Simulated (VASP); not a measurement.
All values below come from PBEsol GGA, VASP's PBE PAW potentials (set 64) (plane waves; VASP).

A VASP calculation is set up with these files.

**INCAR**
```
ISMEAR  =  0   ! Gaussian
PREC  =  Accurate
EDIFF  =  1E-7
LCHARG  =  .FALSE.
SIGMA  =  0.05   ! width (eV)
LORBIT  =  11   ! lm-projected
LMAXMIX  =  4   ! l cut-off of mixed one-centre charges
GGA  =  PS   ! PBEsol
ALGO  =  Normal
ICHARG  =  11
ENCUT  =  400
LASPH  =  .TRUE.
LWAVE  =  .FALSE.
LREAL  =  .FALSE.   ! projection in real space or not
NELM  =  100   ! most electronic steps
SYSTEM  =  I
```

### POSCAR
```
I
1
   -2.0147538175     2.0147538175     2.0147538175
    2.0147538175    -2.0147538175     2.0147538175
    2.0147538175     2.0147538175    -2.0147538175
I
1
Direct
  1.0000000000   1.0000000000   1.0000000000
```

File KPOINTS:
```
k-points along high-symmetry lines
15
Line-mode
Reciprocal
  0.000000   0.000000   0.000000 ! GAMMA
  0.500000  -0.500000   0.500000 ! H

  0.500000  -0.500000   0.500000 ! H
  0.000000   0.000000   0.500000 ! N

  0.000000   0.000000   0.500000 ! N
  0.000000   0.000000   0.000000 ! GAMMA

  0.000000   0.000000   0.000000 ! GAMMA
  0.250000   0.250000   0.250000 ! P

  0.250000   0.250000   0.250000 ! P
  0.500000  -0.500000   0.500000 ! H

  0.250000   0.250000   0.250000 ! P
  0.000000   0.000000   0.500000 ! N
```

POTCAR, in this order: I (PBE.64 set). Program: vasp_std. Read from the step before: CHGCAR.

The run wrote:

**OSZICAR**
```
       N       E                     dE             d eps       ncg     rms          rms(c)
DAV:   1     0.179619276099E+02    0.17962E+02   -0.21730E+03  1267   0.562E+02
DAV:   2    -0.810332789304E+00   -0.18772E+02   -0.17216E+02  1722   0.855E+01
DAV:   3    -0.134616276296E+01   -0.53583E+00   -0.53133E+00  1631   0.173E+01
DAV:   4    -0.134874392450E+01   -0.25812E-02   -0.25810E-02  2149   0.148E+00
DAV:   5    -0.134874974963E+01   -0.58251E-05   -0.58257E-05  1841   0.411E-02
DAV:   6    -0.134874985368E+01   -0.10405E-06   -0.10331E-06  2135   0.367E-03
DAV:   7    -0.134874985499E+01   -0.13076E-08   -0.21303E-08  1939   0.291E-04
   1 F= -.13487499E+01 E0= -.13479267E+01  d E =-.164624E-02
```

OUTCAR:
```
 val. band max:        5.8840236054   @ k =   0.0357  -0.0357   0.5000

 cond. band min:       5.9185005476   @ k =   0.0179   0.0179   0.4821



 k-point     1 :       0.0000    0.0000    0.0000
  band No.  band energies     occupation
      1      -8.6458      2.00000
      2       6.3953      0.00000
      3       6.3953      0.00000
      4       6.3953      0.00000
      5      12.6634      0.00000
      6      15.1351      0.00000
      7      15.1351      0.00000

 k-point     2 :       0.0357   -0.0357    0.0357
  band No.  band energies     occupation
      1      -8.6130      2.00000
      2       6.2116      0.00000
      3       6.3279      0.00000
      4       6.3279      0.00000
      5      12.8712      0.00000
      6      15.0567      0.00000
      7      15.0572      0.00000

 k-point     3 :       0.0714   -0.0714    0.0714
  band No.  band energies     occupation
      1      -8.5155      2.00000
      2       5.7364      2.00000
      3       6.1324      0.00000
      4       6.1324      0.00000
      5      13.4028      0.00000
      6      14.9168      0.00000
      7      14.9168      0.00000

 k-point     4 :       0.1071   -0.1071    0.1071
  band No.  band energies     occupation
      1      -8.3560      2.00000
      2       5.1121      2.00000
      3       5.8274      1.97937
      4       5.8274      1.97937
      5      14.0729      0.00000
      6      14.5343      0.00000
      7      14.8491      0.00000

 k-point     5 :       0.1429   -0.1429    0.1429
  band No.  band energies     occupation
      1      -8.1392      2.00000
      2       4.4491      2.00000
      3       5.4409      2.00000
      4       5.4409      2.00000
      5      13.6333      0.00000
      6      14.7220      0.00000
      7      14.9156      0.00000

 k-point     6 :       0.1786   -0.1786    0.1786
  band No.  band energies     occupation
      1      -7.8724      2.00000
      2       3.8152      2.00000
...
```

The density is held fixed in this step, so its total energy and stress have no physical meaning. The crystal is a metal: the "val. band max" and "cond. band min" in the log are only the levels next to the Fermi level at the sampled k-points, not the edges of a gap. Unless said otherwise, spin-orbit coupling is left out, though it shifts the bands of the heavy elements here.

The structure was generated: I was put into the bcc type (Im-3m), which need not be its known phase. It was relaxed first, which changed the volume by -7 %.
